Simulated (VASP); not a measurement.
# Pt2W (P-3m1) in VASP: a series of runs

One crystal, Pt2W, is run at these levels: PBE; tasks: single point, relaxation of cell and atoms.

Program: VASP 6.6.1. These are calculated values, not measurements. Logs are shortened: lines on timing, memory, paths and dates and some standing lists are left out, and cuts for length are marked.

## Step 1: Starting point

It takes space group P-3m1 (No. 164, trigonal). Conventional cell: a = 2.816 Å, b = 2.816 Å, c = 6.868 Å, α = 90.00°, β = 90.00°, γ = 120.00°. Pt (site symmetry 3m) is surrounded by 3 W at 2.76 Å and 9 Pt at 2.82 to 2.91 Å. W (site symmetry -3m) is surrounded by 6 Pt at 2.76 Å and 6 W at 2.82 Å.

The cell was built by a generator and needn't be a form met in nature.

## Step 2: Single point, PBE

The input, INCAR:

```
  PREC = Accurate
  ENCUT = 520
  EDIFF = 1E-6
  ISMEAR = 0
  SIGMA = 0.1
  LREAL = F
  LASPH = T
  NELM = 100
  ALGO = Normal
  ISIF = 2
  LWAVE = F
  LCHARG = F
  GGA = PE
  NBANDS = 24
```

The input, KPOINTS:

```
Automatic mesh
0
Gamma
  18 18 8
```

The input, POSCAR:

```
Pt2W
1.0
    2.8160268735      0.0000000000      0.0000000000
   -1.4080134367      2.4387508101      0.0000000000
    0.0000000000      0.0000000000      6.8680548487
Pt W
2 1
Direct
    0.6666666667      0.3333333333      0.6758233116
    0.3333333333      0.6666666667      0.3241766884
    0.0000000000      0.0000000000      0.0000000000
```

Potentials or basis: VASP PAW PBE potentials, release 64 (Pt, W_sv).

Started as:

```sh
cat potpaw_PBE.64/Pt/POTCAR potpaw_PBE.64/W_sv/POTCAR > POTCAR
mpirun -np 1 vasp_std > vasp.out
```

OUTCAR:

```text
PREC = Accurate
   ENCUT = 520
   EDIFF = 1E-6
   ISMEAR = 0
   LREAL = F
   LASPH = T
   NELM = 100
   ISIF = 2
   GGA = PE

 ion  position               nearest neighbor table
   1  0.667  0.333  0.676-   3 2.76   3 2.76   3 2.76   2 2.91   2 2.91   2 2.91
   2  0.333  0.667  0.324-   3 2.76   3 2.76   3 2.76   1 2.91   1 2.91   1 2.91
   3  0.000  0.000  0.000-   1 2.76   2 2.76   2 2.76   1 2.76   1 2.76   2 2.76

  LATTYP: Found a hexagonal cell.
 ALAT       =     2.8160268735
 C/A-ratio  =     2.4389166571

  Lattice vectors:

 A1 = (   2.8160268735,   0.0000000000,   0.0000000000)
 A2 = (  -1.4080134367,   2.4387508101,   0.0000000000)
 A3 = (   0.0000000000,   0.0000000000,   6.8680548487)

Analysis of symmetry for initial positions (statically):
=====================================================================
 Subroutine PRICEL returns:
 Original cell was already a primitive cell.

 Routine SETGRP: Setting up the symmetry group for a
 hexagonal supercell.

 Subroutine GETGRP returns: Found 12 space group operations
 (whereof 12 operations were pure point group operations)
 out of a pool of 24 trial point group operations.

The static configuration has the point symmetry D_3d.

Analysis of symmetry for dynamics (positions and initial velocities):
=====================================================================
 Subroutine PRICEL returns:
 Original cell was already a primitive cell.

 Routine SETGRP: Setting up the symmetry group for a
 hexagonal supercell.

 Subroutine GETGRP returns: Found 12 space group operations
 (whereof 12 operations were pure point group operations)
 out of a pool of 24 trial point group operations.

The dynamic configuration has the point symmetry D_3d.

 Subroutine INISYM returns: Found 12 space group operations
 (whereof 12 operations are pure point group operations),
 and found     1 'primitive' translations

----------------------------------------------------------------------------------------

                                     Primitive cell

  volume of cell :      47.1670

  direct lattice vectors                    reciprocal lattice vectors
     2.816026873  0.000000000  0.000000000     0.355110247  0.205022997  0.000000000
    -1.408013437  2.438750810  0.000000000     0.000000000  0.410045994  0.000000000
     0.000000000  0.000000000  6.868054849     0.000000000  0.000000000  0.145601633

  length of vectors
     2.816026873  2.816026873  6.868054849     0.410045994  0.410045994  0.145601633

  position of ions in fractional coordinates (direct lattice)
     0.666666667  0.333333333  0.675823312
     0.333333333  0.666666667  0.324176688
     0.000000000  0.000000000  0.000000000

  ion indices of the primitive-cell ions
   primitive index   ion index
                 1           1
                 2           2
                 3           3

----------------------------------------------------------------------------------------

 KPOINTS: Automatic mesh

Automatic generation of k-mesh.
 Grid dimensions read from file:
 generate k-points for:   18   18    8

 Generating k-lattice:

  Cartesian coordinates                     Fractional coordinates (reciprocal lattice)
     0.019728347  0.011390166  0.000000000     0.055555556  0.000000000  0.000000000
     0.000000000  0.022780333  0.000000000     0.000000000  0.055555556  0.000000000
     0.000000000  0.000000000  0.018200204     0.000000000  0.000000000  0.125000000

  Length of vectors
     0.022780333  0.022780333  0.018200204

  Shift w.r.t. Gamma in fractional coordinates (k-lattice)
     0.000000000  0.000000000  0.000000000

 Subroutine IBZKPT returns following result:
 ===========================================

 Found    266 irreducible k-points:

 Following reciprocal coordinates:
            Coordinates               Weight
  0.000000  0.000000  0.000000      1.000000
  0.055556  0.000000  0.000000      6.000000
  0.111111  0.000000  0.000000      6.000000
  0.166667  0.000000  0.000000      6.000000
  0.222222  0.000000  0.000000      6.000000
  0.277778  0.000000  0.000000      6.000000
[... 16 lines left out ...]
  0.333333  0.111111  0.000000     12.000000
  0.388889  0.111111  0.000000     12.000000
 [... further k-points ...]
   k-points           NKPTS =    266   k-points in BZ     NKDIM =    266   number of bands    NBANDS=     24
   number of dos      NEDOS =    301   number of ions     NIONS =      3
   total plane-waves  NPLWV =  31104
   dimension x,y,z NGX =    24 NGY =   24 NGZ =   54
   dimension x,y,z NGXF=    48 NGYF=   48 NGZF=  108
   ions per type =               2   1
   NGX,Y,Z   is equivalent  to a cutoff of  14.17, 14.17, 13.07 a.u.
   NGXF,Y,Z  is equivalent  to a cutoff of  28.34, 28.34, 26.14 a.u.
 SYSTEM =  unknown system
   PREC   = accura    normal or accurate (medium, high low for compatibility)
   ISTART =      0    job   : 0-new  1-cont  2-samecut
   ICHARG =      2    charge: 1-file 2-atom 10-const
   ISPIN  =      1    spin polarized calculation?
   LNONCOLLINEAR =      F non collinear calculations
   LSORBIT =      F    spin-orbit coupling
   LASPH  =      T    aspherical Exc in radial PAW
   ENCUT  =  520.0 eV  38.22 Ry    6.18 a.u.   5.24  5.24 12.77*2*pi/ulx,y,z
   NELM   =    100;   NELMIN=  2; NELMDL= -5     # of ELM steps
   EDIFF  = 0.1E-05   stopping-criterion for ELM
   LREAL  =      F    real-space projection
   EDIFFG = 0.1E-04   stopping-criterion for IOM
   NSW    =      0    number of steps for IOM
   IBRION =     -1    ionic relax: 0-MD 1-quasi-New 2-CG
   NFREE  =      0    steps in history (QN), initial steepest desc. (CG)
   ISIF   =      2    stress and relaxation
   ISYM   =      2    0-nonsym 1-usesym 2-fastsym
   POTIM  = 0.5000    time-step for ionic-motion
   TEBEG  =    0.0;   TEEND  =   0.0 temperature during run
   PSTRESS=    0.0 pullay stress
   NELECT =      34.0000    total number of electrons
   NUPDOWN=      -1.0000    fix difference up-down
   EMIN   =  10.00;   EMAX   =-10.00  energy-range for DOS
   EFERMI =   0.00;   METHOD = LEGACY
   ISMEAR =     0;   SIGMA  =   0.10  broadening in eV -4-tet -1-fermi 0-gaus
   EFERMI_NEDOS =   21; number of points for ismear=-14 and -15
   IALGO  =     38    algorithm
   IMIX   =      4    mixing-type and parameters
     AMIX     =   0.40;   BMIX     =  1.00
     AMIX_MAG =   1.60;   BMIX_MAG =  1.00
  volume/ion in A,a.u.               =      15.72       106.10
  Fermi-wavevector in a.u.,A,eV,Ry     =   1.467873  2.773878 29.315808  2.154651
  Thomas-Fermi vector in A             =   2.583439
   LORBIT       =      0    0 simple, 1 ext, 2 COOP (PROOUT), +10 PAW based schemes
   GGA     = PE    functional components
   LHFCALC =     F    Hartree Fock is set to
   AEXX    =    0.0000 exact exchange contribution
   IVDW    =     0    specifies the selected vdW correction
   LEPSILON=     F    determine dielectric tensor
   LRPA    =     F    only Hartree local field effects (RPA)
 non-spin polarized calculation
 Gauss-broadening in eV      SIGMA  =   0.10
  energy-cutoff  :      520.00
  volume of cell :       47.17
 maximum number of plane-waves:      1300
 NGX is ok and might be reduce to    24
   NGX = 11   NGY = 11   NGZ = 25

 number of electron      33.9999999 magnetization

 Free energy of the ion-electron system (eV)
  ---------------------------------------------------
  ext. energy  EPLUGINS =         0.00000000
  ---------------------------------------------------
  free energy    TOTEN  =       -25.55712009 eV

  energy without entropy =      -25.54136423  energy(sigma->0) =      -25.54924216

 E-fermi :  11.1353     XC(G=0): -13.3853

 val. band max:       11.1342656944   @ k =   0.4444   0.1111   0.2500
 cond. band min:      11.1392090938   @ k =   0.0000   0.0000   0.3750
 fundamental gap:      0.0049433994
 Fermi energy:        11.1352804476

 k-point     1 :       0.0000    0.0000    0.0000
  band No.  band energies     occupation
      1     -63.1733      2.00000
      2     -27.5506      2.00000
      3     -26.8087      2.00000
      4     -26.8087      2.00000
      5       1.0979      2.00000
      6       3.6702      2.00000
[... 16 lines left out ...]
     23      20.3315      0.00000
     24      23.3168      0.00000

 k-point     2 :       0.0556    0.0000    0.0000
  band No.  band energies     occupation
      1     -63.1709      2.00000
      2     -27.5462      2.00000
      3     -26.8400      2.00000
      4     -26.8158      2.00000
      5       1.2098      2.00000
      6       3.7728      2.00000
[... 16 lines left out ...]
     23      20.4548      0.00000
     24      23.3271      0.00000

 k-point     3 :       0.1111    0.0000    0.0000
  band No.  band energies     occupation
      1     -63.1638      2.00000
      2     -27.5336      2.00000
      3     -26.9295      2.00000
      4     -26.8364      2.00000
      5       1.5371      2.00000
      6       4.0649      2.00000
[... 16 lines left out ...]
     23      20.7859      0.00000
     24      23.3041      0.00000

 k-point     4 :       0.1667    0.0000    0.0000
  band No.  band energies     occupation
      1     -63.1528      2.00000
      2     -27.5143      2.00000
      3     -27.0646      2.00000
      4     -26.8678      2.00000
      5       2.0526      2.00000
      6       4.4797      2.00000
[... 16 lines left out ...]
     23      21.2296      0.00000
     24      23.1301      0.00000

 k-point     5 :       0.2222    0.0000    0.0000
  band No.  band energies     occupation
      1     -63.1394      2.00000
      2     -27.4905      2.00000
      3     -27.2273      2.00000
      4     -26.9060      2.00000
      5       2.7044      2.00000
      6       4.8277      2.00000
[... 16 lines left out ...]
     23      21.6254      0.00000
     24      22.6314      0.00000

 k-point     6 :       0.2778    0.0000    0.0000
  band No.  band energies     occupation
      1     -63.1251      2.00000
      2     -27.4650      2.00000
      3     -27.3969      2.00000
      4     -26.9464      2.00000
      5       3.4028      2.00000
      6       4.8805      2.00000
[... 16 lines left out ...]
     23      21.2959      0.00000
     24      21.9286      0.00000
[... 379 lines left out ...]
 k-point    21 :       0.2222    0.1111    0.0000
  band No.  band energies     occupation
      1     -63.1207      2.00000
      2     -27.4572      2.00000
      3     -27.4140      2.00000
      4     -26.9954      2.00000
      5       3.6969      2.00000
      6       5.2144      2.00000
[... 16 lines left out ...]
     23      21.2385      0.00000
     24      22.0854      0.00000

 k-point    22 :       0.2778    0.1111    0.0000
  band No.  band energies     occupation
      1     -63.1080      2.00000
      2     -27.5486      2.00000
      3     -27.4346      2.00000
      4     -27.0435      2.00000
      5       4.3247      2.00000
      6       4.9731      2.00000
[... 16 lines left out ...]
     23      19.6264      0.00000
     24      21.5604      0.00000

 k-point    23 :       0.3333    0.1111    0.0000
  band No.  band energies     occupation
      1     -63.0977      2.00000
      2     -27.6568      2.00000
      3     -27.4162      2.00000
      4     -27.0825      2.00000
      5       4.6745      2.00000
      6       4.7666      2.00000
[... 16 lines left out ...]
     23      18.0569      0.00000
     24      20.6248      0.00000

 k-point    24 :       0.3889    0.1111    0.0000
  band No.  band energies     occupation
      1     -63.0909      2.00000
      2     -27.7266      2.00000
      3     -27.4041      2.00000
      4     -27.1079      2.00000
      5       4.5278      2.00000
      6       4.8922      2.00000
[... 16 lines left out ...]
     23      17.4391      0.00000
     24      19.5730      0.00000

 [... further k-points ...]

------------------------ aborting loop because EDIFF is reached ----------------------------------------

  FORCE on cell =-STRESS in cart. coord.  units (eV):
  Direction    XX          YY          ZZ          XY          YZ          ZX
  --------------------------------------------------------------------------------------
  -------------------------------------------------------------------------------------
  Total       -0.0139753     -0.0139753      0.0083008     -0.0000000      0.0000000     -0.0000000
  in kB       -0.4747144     -0.4747144      0.2819633     -0.0000000      0.0000000     -0.0000000
  external PRESSURE =      -0.2224885 kB  Pullay stress =       0.0000000 kB

 VOLUME and BASIS-vectors are now :
 -----------------------------------------------------------------------------
  energy-cutoff  :      520.00
  volume of cell :       47.17
      direct lattice vectors                 reciprocal lattice vectors
     2.816026873  0.000000000  0.000000000     0.355110247  0.205022997  0.000000000
    -1.408013437  2.438750810  0.000000000     0.000000000  0.410045994  0.000000000
     0.000000000  0.000000000  6.868054849     0.000000000  0.000000000  0.145601633

 POSITION                                       TOTAL-FORCE (eV/Angst)
 -----------------------------------------------------------------------------------
      1.40801      0.81292      4.64159         0.000000      0.000000     -0.022752
     -0.00000      1.62583      2.22646        -0.000000     -0.000000      0.022752
      0.00000      0.00000      0.00000        -0.000000      0.000000      0.000000
 -----------------------------------------------------------------------------------
    total drift:                                0.000000     -0.000000      0.000000

  FREE ENERGIE OF THE ION-ELECTRON SYSTEM (eV)
  ---------------------------------------------------
  free  energy   TOTEN  =       -25.5571200870 eV

  energy  without entropy=      -25.5413642329  energy(sigma->0) =      -25.54924216
```

Wall time 2.4 min (1 thread of AMD EPYC 9R45 (Zen 5), shared host); peak memory 0.37 GiB.

Results:

```
Free energy            : -25.5571 eV
Pressure               : 0.0 GPa
Largest force          : 0.023 eV/Å
Band gap on the k mesh : none (metal or under the smearing width)
```

Forces in eV/Å, atoms in the order of the input:
```
Pt   0.000  0.000 -0.023
Pt   0.000  0.000  0.023
W    0.000  0.000  0.000
```

Stress tensor (GPa, compression positive):
```
-0.05  0.00  0.00
 0.00 -0.05  0.00
 0.00  0.00  0.03
```

## Step 3: Relaxation of cell and atoms, PBE

This run uses another cell than the first one, of 15.68 Å³/atom, 0.997 times its volume.

The input, INCAR:

```
SYSTEM = Pt2W
ALGO = Normal
EDIFF = 1E-7
EDIFFG = -0.01
ENCUT = 600
GGA = PE
IBRION = 2
ISIF = 3
ISMEAR = 0
LASPH = .True.
LCHARG = .False.
LREAL = .False.
LWAVE = .False.
NELM = 100
NSW = 100
PREC = Accurate
SIGMA = 0.1
```

The input, KPOINTS:

```
k-points
0
Gamma
  18 18 8
  0 0 0
```

The input, POSCAR:

```
Pt2W
1.0
    2.8077973818      0.0000000000      0.0000000000
   -1.4038986909      2.4316238613      0.0000000000
    0.0000000000      0.0000000000      6.8885226433
Pt W
2 1
Direct
    0.6666666667      0.3333333333      0.6760868803
    0.3333333333      0.6666666667      0.3239131197
    0.0000000000      0.0000000000      0.0000000000
```

Potentials or basis: VASP PAW PBE potentials, release 64 (Pt, W_sv).

Started as:

```sh
cat potpaw_PBE.64/Pt/POTCAR potpaw_PBE.64/W_sv/POTCAR > POTCAR
mpirun -np 1 vasp_std > vasp.out
```

It took 9.6 min on 1 thread of AMD EPYC 9R45 (Zen 5), shared host; peak memory 0.41 GiB.

Results (log left out):

```
Free energy                            : -25.5575 eV
Relaxed volume                         : 15.72 Å³/atom
Relaxed cell                           : a = 2.816 Å, b = 2.816 Å, c = 6.868 Å, α = 90.00°, β = 90.00°, γ = 120.00°
Space group after relaxing (to 0.05 Å) : P-3m1 (No. 164)
Energy gained by relaxing              : 0.5 meV/atom
Ionic steps                            : 6
Pressure after relaxing                : 0.0 GPa
Largest force after relaxing           : 0.009 eV/Å
Band gap on the k mesh                 : none (metal or under the smearing width)
```

Forces in eV/Å, atoms in the order of the input:
```
Pt   0.000  0.000 -0.009
Pt   0.000  0.000  0.009
W    0.000  0.000  0.000
```

Step by step:
| step | energy change (eV) | largest force (eV/Å) | pressure (GPa) | volume (Å³) |
| --- | --- | --- | --- | --- |
| 1 | 0.0000 | 0.0451 | 0.88 | 47.03 |
| 2 | 0.0022 | 0.0274 | -2.47 | 47.62 |
| 3 | -0.0012 | 0.0182 | -0.39 | 47.25 |
| 4 | -0.0013 | 0.0349 | 0.34 | 47.12 |
| 5 | -0.0015 | 0.0276 | 0.01 | 47.18 |
| 6 | -0.0015 | 0.0090 | -0.01 | 47.17 |

Final structure:
```
CELL_PARAMETERS angstrom
2.81621 0.00000 0.00000
-1.40811 2.43891 0.00000
0.00000 0.00000 6.86829
ATOMIC_POSITIONS crystal
Pt 0.66667 0.33333 0.67571
Pt 0.33333 0.66667 0.32429
W 0.00000 0.00000 0.00000
```

Levels at points of the mesh, in eV from the Fermi level:
```
           k point  band 13  band 14  band 15  band 16  band 17  band 18  band 19  band 20  band 21
(0.00, 0.00, 0.00)    -3.25    -2.59    -2.59    -1.75    -1.45    -1.45    -0.08    -0.08     2.69
(0.50, 0.00, 0.00)    -2.57    -2.09    -0.26    -0.19     1.13     1.60     2.41     2.57     4.99
(0.00, 0.00, 0.50)    -2.58    -2.20    -2.20    -2.10    -2.10    -0.37     0.01     0.01     2.89
(0.50, 0.00, 0.50)    -1.79    -1.00    -0.43    -0.27    -0.17     0.78     1.78     2.98     4.69
```

Spin-orbit coupling is left out, which matters for the levels of Pt, W.

## Step 4: Single point, PBE

This run uses another cell than the first one, of 15.47 Å³/atom, 0.984 times its volume.

The input, INCAR:

```
PREC = Accurate ; ENCUT = 520
EDIFF = 1E-7 ; ISMEAR = 0
SIGMA = 0.1 ; LREAL = F
LASPH = T ; NELM = 100
ALGO = Normal ; ISIF = 2
LWAVE = F ; LCHARG = F
GGA = PE ; NBANDS = 24
```

The input, KPOINTS:

```
regular mesh
0
Gamma
  6 6 4
```

The input, POSCAR:

```
Pt2W
1.0
    2.8209845200      0.0000000000      0.0000000000
   -1.4104922600      2.4430442600      0.0000000000
    0.0000000000      0.0000000000      6.7351078800
Pt W
2 1
Direct
    0.6666666700      0.3333333300      0.6666666700
    0.3333333300      0.6666666700      0.3333333300
    0.0000000000      0.0000000000      0.0000000000
```

Started as:

```sh
cat potpaw_PBE.64/Pt/POTCAR potpaw_PBE.64/W_sv/POTCAR > POTCAR
mpirun -np 1 vasp_std > vasp.out
```

Run time: 15 s. Hardware: 1 thread of AMD EPYC 9R45 (Zen 5), shared host; peak memory 0.16 GiB.

The run converged. Its results:

| Item | Value |
| --- | --- |
| Free energy | -25.5272 eV |
| Pressure | 2.7 GPa |
| Largest force | 1.142 eV/Å |
| Band gap on the k mesh | none (metal or under the smearing width) |

Forces in eV/Å, atoms in the order of the input:
```
Pt   0.000  0.000  1.142
Pt   0.000  0.000 -1.142
W    0.000  0.000  0.000
```

Stress tensor (GPa, compression positive):
```
-0.08  0.00  0.00
 0.00 -0.08  0.00
 0.00  0.00  8.17
```

Levels at points of the mesh, in eV from the Fermi level:
| k point | band 13 | band 14 | band 15 | band 16 | band 17 | band 18 | band 19 | band 20 | band 21 | band 22 |
| --- | --- | --- | --- | --- | --- | --- | --- | --- | --- | --- |
| (0.00, 0.00, 0.00) | -3.33 | -2.64 | -2.64 | -1.77 | -1.35 | -1.35 | -0.17 | -0.17 | 2.59 | 2.59 |
| (0.50, 0.00, 0.00) | -2.43 | -2.30 | -0.39 | -0.26 | 1.13 | 1.66 | 2.42 | 2.47 | 4.85 | 4.91 |
| (0.00, 0.00, 0.50) | -2.72 | -2.24 | -2.24 | -2.11 | -2.11 | -0.28 | -0.05 | -0.05 | 2.86 | 2.86 |
| (0.50, 0.00, 0.50) | -1.64 | -1.14 | -0.57 | -0.40 | -0.23 | 0.91 | 1.63 | 2.87 | 4.66 | 4.90 |

Caveat: the k mesh is coarse (spacing up to 0.43 Å⁻¹), so the values aren't converged; forces of over 1 eV/Å show positions far from the minimum, so gaps and moduli don't describe the material at rest.

## Step 5: Overview

```csv
task,cell,k mesh,cutoff (eV),mesh quality,gap on the mesh (eV),pressure (GPa),largest force (eV/Å)
single point,"P-3m1, 15.72 Å³/atom",18 × 18 × 8,520,not flagged,none,0.0,0.02
relaxation of cell and atoms,relaxed,18 × 18 × 8,600,not flagged,none,0.0,0.01
single point,"P-3m1, 15.47 Å³/atom",6 × 6 × 4,520,coarse,none,2.7,1.14
```

Alike in all rows: level PBE; potentials or basis VASP PAW PBE potentials, release 64 (Pt, W_sv); no spin polarisation; smearing gaussian 0.1 eV.

Caveats: some runs use coarse meshes; forces of over 1 eV/Å show positions far from the minimum, so gaps and moduli don't describe the material at rest (some runs).

Absolute energies hang on the potentials; compare differences alone.
